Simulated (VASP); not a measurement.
A convergence study with VASP on ZnTe (space group no. 216 when undisturbed): a few settings are varied, all else stays as given below, so the limit is that of these other settings. One atom is moved off its site, so that forces are finite.

```
ZnTe
1.0
    0.00000     3.04085     3.04085
    3.04085     0.00000     3.04085
    3.04085     3.04085     0.00000
Zn Te
1 1
Direct
  0.00475   0.00475   0.00475
  0.25000   0.25000   0.25000
```

Calculation: PBE GGA, VASP's PBE PAW potentials (set 64) (plane waves; VASP). The last row used: 300 eV cut-off, 7×7×7 Γ-centred mesh, Fermi-Dirac smearing of 0.050 eV, potentials Zn Te.

Unless said otherwise, spin-orbit coupling is left out, though it shifts the bands of the heavy elements here. Gaps are read on the run's mesh, which can miss a band edge.

```csv
setting,E (eV/atom),pressure (GPa),largest force (eV/Å),gap on the mesh (eV),irreducible k-points
EDIFF = 1E-01,-2.5785,3.72,0.289,1.251,44
EDIFF = 1E-02,-2.5789,1.73,0.294,1.239,44
EDIFF = 1E-03,-2.5789,1.85,0.293,1.239,44
EDIFF = 1E-04,-2.5790,2.41,0.294,1.252,44
EDIFF = 1E-05,-2.5790,2.46,0.294,1.256,44
EDIFF = 1E-06,-2.5790,2.43,0.294,1.256,44
EDIFF = 1E-07,-2.5790,2.42,0.294,1.256,44
EDIFF = 1E-08,-2.5790,2.42,0.294,1.256,44
EDIFF = 1E-10,-2.5790,2.42,0.294,1.256,44
EDIFF = 1E-12,-2.5790,2.42,0.294,1.256,44
```

Left out are rungs that failed or repeat a setting and relaxations that didn't move; long series are thinned to 24 rows.

The structure is a typed ZnTe crystal (space group no. 216). The cell was not relaxed at this level, it is distorted from the ideal structure.
